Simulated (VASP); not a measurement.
# CsLuS2 (R-3m) in VASP: single point with r2SCAN

Aim: the single point of CsLuS2 with r2SCAN.

Program: VASP 6.6.1. These are calculated values, not measurements. Logs are shortened: lines on timing, memory, paths and dates and some standing lists are left out, and cuts for length are marked.

## Step 1: The cell of the first run

It takes space group R-3m (No. 166, trigonal). Conventional cell: a = 4.035 Å, b = 4.035 Å, c = 22.345 Å, α = 90.00°, β = 90.00°, γ = 120.00°. Within 3.7 Å of Lu (site symmetry -3m) lie 6 S at 2.77 Å. Cs (site symmetry -3m) has 6 S at 3.22 Å and 6 Cs at 4.03 Å within 4.2 Å. S (site symmetry 3m) has 3 Lu at 2.77 Å and 3 Cs at 3.22 Å and 3 S at 3.79 Å within 3.8 Å.

## Step 2: Single point, r2SCAN

Input file POSCAR:

```
CsLuS2
1.0
    4.0346030000      0.0000000000      0.0000000000
   -2.0173020000      3.4940750000      0.0000000000
   -2.0173020000      1.1646920000      7.4483640000
Lu Cs S
1 1 2
Direct
    0.5000000000      0.5000000000      0.5000000000
    0.0000000000      0.0000000000      0.0000000000
    0.2336900000      0.7663100000      0.7010700000
    0.7663100000      0.2336900000      0.2989300000
```

Input file INCAR.step1:

```
ALGO = Normal
EDIFF = 1E-4
ENCUT = 520
GGA = PE
ISMEAR = -5
LASPH = True
LCHARG = False
LREAL = False
LWAVE = True
NBANDS = 31
NELM = 80
PREC = Accurate
SIGMA = 0.1
```

Input file INCAR.step2:

```
ALGO = Normal
EDIFF = 1E-7
ENCUT = 520
ISIF = 2
ISMEAR = -5
ISTART = 1
LASPH = True
LCHARG = False
LMIXTAU = True
LREAL = False
LWAVE = False
METAGGA = R2SCAN
NBANDS = 31
NELM = 80
PREC = Accurate
SIGMA = 0.1
```

Input file KPOINTS:

```
k-points
0
Gamma
  7 7 7
```

Potentials or basis: VASP PAW PBE potentials, release 64 (Lu, Cs_sv, S).

Command:

```sh
cat potpaw_PBE.64/Lu/POTCAR potpaw_PBE.64/Cs_sv/POTCAR potpaw_PBE.64/S/POTCAR > POTCAR
cp INCAR.step1 INCAR
mpirun -np 1 vasp_std > vasp.out
cp INCAR.step2 INCAR
mpirun -np 1 vasp_std > vasp.out
```

OUTCAR:

```text
EDIFF = 1E-7
   ENCUT = 520
   ISIF = 2
   ISMEAR = -5
   ISTART = 1
   LASPH = True
   LREAL = False
   METAGGA = R2SCAN
   NELM = 80
   PREC = Accurate

 ion  position               nearest neighbor table
   1  0.500  0.500  0.500-   3 2.77   4 2.77   4 2.77   3 2.77   3 2.77   4 2.77
   2  0.000  0.000  0.000-
   3  0.234  0.766  0.701-   1 2.77   1 2.77   1 2.77
   4  0.766  0.234  0.299-   1 2.77   1 2.77   1 2.77

  LATTYP: Found a trigonal (rhomboedric) cell.
 ALAT       =     7.8041105253
 COS(alpha) =     0.8663632243

  Lattice vectors:

 A1 = (  -2.0173020000,   1.1646920000,   7.4483640000)
 A2 = (  -0.0000000000,  -2.3293830000,   7.4483640000)
 A3 = (   2.0173010000,   1.1646920000,   7.4483640000)

Analysis of symmetry for initial positions (statically):
=====================================================================
 Subroutine PRICEL returns:
 Original cell was already a primitive cell.

 Routine SETGRP: Setting up the symmetry group for a
 trigonal (rhombohedral) supercell.

 Subroutine GETGRP returns: Found 12 space group operations
 (whereof 12 operations were pure point group operations)
 out of a pool of 12 trial point group operations.

The static configuration has the point symmetry D_3d.

Analysis of symmetry for dynamics (positions and initial velocities):
=====================================================================
 Subroutine PRICEL returns:
 Original cell was already a primitive cell.

 Routine SETGRP: Setting up the symmetry group for a
 trigonal (rhombohedral) supercell.

 Subroutine GETGRP returns: Found 12 space group operations
 (whereof 12 operations were pure point group operations)
 out of a pool of 12 trial point group operations.

The dynamic configuration has the point symmetry D_3d.

 Subroutine INISYM returns: Found 12 space group operations
 (whereof 12 operations are pure point group operations),
 and found     1 'primitive' translations

----------------------------------------------------------------------------------------

                                     Primitive cell

  volume of cell :     105.0011

  direct lattice vectors                    reciprocal lattice vectors
     4.034603000  0.000000000  0.000000000     0.247855861  0.143099425  0.044752562
    -2.017302000  3.494075000  0.000000000     0.000000000  0.286198779 -0.044752570
    -2.017302000  1.164692000  7.448364000     0.000000000  0.000000000  0.134257671

  length of vectors
     4.034603000  4.034608713  7.804110525     0.289677001  0.289676602  0.134257671

  position of ions in fractional coordinates (direct lattice)
     0.500000000  0.500000000  0.500000000
     0.000000000  0.000000000  0.000000000
     0.233690000  0.766310000  0.701070000
     0.766310000  0.233690000  0.298930000

  ion indices of the primitive-cell ions
   primitive index   ion index
                 1           1
                 2           2
                 3           3
                 4           4

----------------------------------------------------------------------------------------

 KPOINTS: k-points

Automatic generation of k-mesh.
 Grid dimensions read from file:
 generate k-points for:    7    7    7

 Generating k-lattice:

  Cartesian coordinates                     Fractional coordinates (reciprocal lattice)
     0.035407980  0.020442775  0.006393223     0.142857143  0.000000000  0.000000000
     0.000000000  0.040885540 -0.006393224     0.000000000  0.142857143 -0.000000000
     0.000000000  0.000000000  0.019179667     0.000000000  0.000000000  0.142857143

  Length of vectors
     0.041382429  0.041382372  0.019179667

  Shift w.r.t. Gamma in fractional coordinates (k-lattice)
     0.000000000  0.000000000  0.000000000

 TETIRR: Found    175 inequivalent tetrahedra from     2058

 Subroutine IBZKPT returns following result:
 ===========================================

 Found     44 irreducible k-points:

 Following reciprocal coordinates:
            Coordinates               Weight
  0.000000  0.000000  0.000000      1.000000
  0.142857  0.000000  0.000000      6.000000
  0.285714  0.000000  0.000000      6.000000
  0.428571  0.000000 -0.000000      6.000000
  0.142857  0.142857  0.000000      6.000000
  0.285714  0.142857  0.000000     12.000000
[... 16 lines left out ...]
  0.142857  0.285714  0.142857     12.000000
  0.285714  0.285714  0.142857     12.000000
 [... further k-points ...]
   k-points           NKPTS =     44   k-points in BZ     NKDIM =     44   number of bands    NBANDS=     31
   number of dos      NEDOS =    301   number of ions     NIONS =      4
   total plane-waves  NPLWV =  54000
   dimension x,y,z NGX =    30 NGY =   30 NGZ =   60
   dimension x,y,z NGXF=    60 NGYF=   60 NGZF=  120
   ions per type =               1   1   2
   NGX,Y,Z   is equivalent  to a cutoff of  12.36, 12.36, 12.78 a.u.
   NGXF,Y,Z  is equivalent  to a cutoff of  24.72, 24.72, 25.56 a.u.
 SYSTEM =  unknown system
   PREC   = accura    normal or accurate (medium, high low for compatibility)
   ISTART =      1    job   : 0-new  1-cont  2-samecut
   ICHARG =      0    charge: 1-file 2-atom 10-const
   ISPIN  =      1    spin polarized calculation?
   LNONCOLLINEAR =      F non collinear calculations
   LSORBIT =      F    spin-orbit coupling
   LASPH  =      T    aspherical Exc in radial PAW
   ENCUT  =  520.0 eV  38.22 Ry    6.18 a.u.   7.50  7.50 14.51*2*pi/ulx,y,z
   NELM   =     80;   NELMIN=  2; NELMDL=  0     # of ELM steps
   EDIFF  = 0.1E-06   stopping-criterion for ELM
   LREAL  =      F    real-space projection
   EDIFFG = 0.1E-05   stopping-criterion for IOM
   NSW    =      0    number of steps for IOM
   IBRION =     -1    ionic relax: 0-MD 1-quasi-New 2-CG
   NFREE  =      0    steps in history (QN), initial steepest desc. (CG)
   ISIF   =      2    stress and relaxation
   ISYM   =      2    0-nonsym 1-usesym 2-fastsym
   POTIM  = 0.5000    time-step for ionic-motion
   TEBEG  =    0.0;   TEEND  =   0.0 temperature during run
   PSTRESS=    0.0 pullay stress
   NELECT =      46.0000    total number of electrons
   NUPDOWN=      -1.0000    fix difference up-down
   EMIN   =  10.00;   EMAX   =-10.00  energy-range for DOS
   EFERMI =   0.00;   METHOD = LEGACY
   ISMEAR =    -5;   SIGMA  =   0.10  broadening in eV -4-tet -1-fermi 0-gaus
   EFERMI_NEDOS =   21; number of points for ismear=-14 and -15
   IALGO  =     38    algorithm
   IMIX   =      4    mixing-type and parameters
     AMIX     =   0.40;   BMIX     =  1.00
     AMIX_MAG =   1.60;   BMIX_MAG =  1.00
  volume/ion in A,a.u.               =      26.25       177.15
  Fermi-wavevector in a.u.,A,eV,Ry     =   1.243358  2.349606 21.033773  1.545939
  Thomas-Fermi vector in A             =   2.377672
   LORBIT       =      0    0 simple, 1 ext, 2 COOP (PROOUT), +10 PAW based schemes
   METAGGA = R2SCAN    functional components
   LHFCALC =     F    Hartree Fock is set to
   AEXX    =    0.0000 exact exchange contribution
   IVDW    =     0    specifies the selected vdW correction
   LEPSILON=     F    determine dielectric tensor
   LRPA    =     F    only Hartree local field effects (RPA)
 non-spin polarized calculation
 Fermi weights with tetrahedron method with Bloechl corrections
  energy-cutoff  :      520.00
  volume of cell :      105.00
 maximum number of plane-waves:      2855
 NGX is ok and might be reduce to    30
   NGX = 15   NGY = 15   NGZ = 29

 number of electron      46.0000004 magnetization

 Free energy of the ion-electron system (eV)
  ---------------------------------------------------
  ext. energy  EPLUGINS =         0.00000000
  ---------------------------------------------------
  free energy    TOTEN  =       -87.02928623 eV

  energy without entropy =      -87.02928623  energy(sigma->0) =      -87.02928623

 E-fermi :   2.3243     XC(G=0): -10.2125

 val. band max:        2.2664939688   @ k =   0.0000   0.0000   0.0000
 cond. band min:       4.5705965509   @ k =   0.4286  -0.4286   0.1429
 fundamental gap:      2.3041025821
 Fermi energy:         2.3243021906

 k-point     1 :       0.0000    0.0000    0.0000
  band No.  band energies     occupation
      1     -54.6005      2.00000
      2     -24.6465      2.00000
      3     -24.5310      2.00000
      4     -24.5309      2.00000
      5     -18.8393      2.00000
      6      -9.8019      2.00000
[... 23 lines left out ...]
     30       8.2078      0.00000
     31       8.8745      0.00000

 k-point     2 :       0.1429    0.0000    0.0000
  band No.  band energies     occupation
      1     -54.6001      2.00000
      2     -24.6426      2.00000
      3     -24.5494      2.00000
      4     -24.5349      2.00000
      5     -18.7991      2.00000
      6      -9.7148      2.00000
[... 23 lines left out ...]
     30       8.5610      0.00000
     31       9.2813      0.00000

 k-point     3 :       0.2857    0.0000    0.0000
  band No.  band energies     occupation
      1     -54.5991      2.00000
      2     -24.6340      2.00000
      3     -24.5902      2.00000
      4     -24.5440      2.00000
      5     -18.7064      2.00000
      6      -9.5004      2.00000
[... 23 lines left out ...]
     30       8.7403      0.00000
     31       9.5833      0.00000

 k-point     4 :       0.4286    0.0000   -0.0000
  band No.  band energies     occupation
      1     -54.5984      2.00000
      2     -24.6295      2.00000
      3     -24.6201      2.00000
      4     -24.5512      2.00000
      5     -18.6294      2.00000
      6      -9.4391      2.00000
[... 635 lines left out ...]
     30       8.9993      0.00000
     31       9.9055      0.00000

 k-point    23 :       0.1429    0.2857    0.1429
  band No.  band energies     occupation
      1     -54.5986      2.00000
      2     -24.6286      2.00000
      3     -24.6073      2.00000
      4     -24.5577      2.00000
      5     -18.6470      2.00000
      6      -9.4142      2.00000
[... 23 lines left out ...]
     30       9.2511      0.00000
     31       9.5969      0.00000

 k-point    24 :       0.2857    0.2857    0.1429
  band No.  band energies     occupation
      1     -54.5981      2.00000
      2     -24.6240      2.00000
      3     -24.6078      2.00000
      4     -24.5823      2.00000
      5     -18.5986      2.00000
      6      -9.2536      2.00000
[... 23 lines left out ...]
     30       9.4674      0.00000
     31       9.5328      0.00000

 [... further k-points ...]

------------------------ aborting loop because EDIFF is reached ----------------------------------------

  FORCE on cell =-STRESS in cart. coord.  units (eV):
  Direction    XX          YY          ZZ          XY          YZ          ZX
  --------------------------------------------------------------------------------------
  -------------------------------------------------------------------------------------
  Total        0.4420358      0.4420374      4.1406767     -0.0000001      0.0000002     -0.0000002
  in kB        6.7448782      6.7449026     63.1812170     -0.0000010      0.0000028     -0.0000028
  external PRESSURE =      25.5569992 kB  Pullay stress =       0.0000000 kB

 VOLUME and BASIS-vectors are now :
 -----------------------------------------------------------------------------
  energy-cutoff  :      520.00
  volume of cell :      105.00
      direct lattice vectors                 reciprocal lattice vectors
     4.034603000  0.000000000  0.000000000     0.247855861  0.143099425  0.044752562
    -2.017302000  3.494075000  0.000000000     0.000000000  0.286198779 -0.044752570
    -2.017302000  1.164692000  7.448364000     0.000000000  0.000000000  0.134257671

 POSITION                                       TOTAL-FORCE (eV/Angst)
 -----------------------------------------------------------------------------------
     -0.00000      2.32938      3.72418        -0.000000     -0.000000      0.000000
      0.00000      0.00000      0.00000         0.000000      0.000000      0.000000
     -2.01730      3.49408      5.22182         0.000000     -0.000000     -1.455390
      2.01730      1.16469      2.22654        -0.000000      0.000000      1.455390
 -----------------------------------------------------------------------------------
    total drift:                               -0.000000      0.000000      0.000000

  FREE ENERGIE OF THE ION-ELECTRON SYSTEM (eV)
  ---------------------------------------------------
  free  energy   TOTEN  =       -87.0292862285 eV

  energy  without entropy=      -87.0292862285  energy(sigma->0) =      -87.02928623
```

Run time: 18 min. Hardware: 1 thread of AMD EPYC 7R43 (Zen 3), shared host; peak memory 0.3 GiB.

What came out:

* Free energy: -87.0293 eV
* Pressure: 2.6 GPa
* Largest force: 1.455 eV/Å
* Band gap on the k mesh: 2.30 eV (least direct gap 2.87 eV)

Forces in eV/Å, atoms in the order of the input:
```
Lu   0.000  0.000  0.000
Cs   0.000  0.000  0.000
S    0.000  0.000 -1.455
S    0.000  0.000  1.455
```

Levels at points of the mesh, in eV from the valence-band top:
| k point | band 21 | band 22 | band 23 | band 24 | band 25 | band 26 |
| --- | --- | --- | --- | --- | --- | --- |
| (0.00, 0.00, 0.00) | -0.18 | -0.18 | 0.00 | 3.73 | 3.95 | 3.95 |

Caveat: the stress differs along the axes, from 1 to 6 GPa; the PAW data sets were made with another functional, which shifts forces and pressure a little; spin-orbit coupling is left out, which moves the levels of the heavy elements.
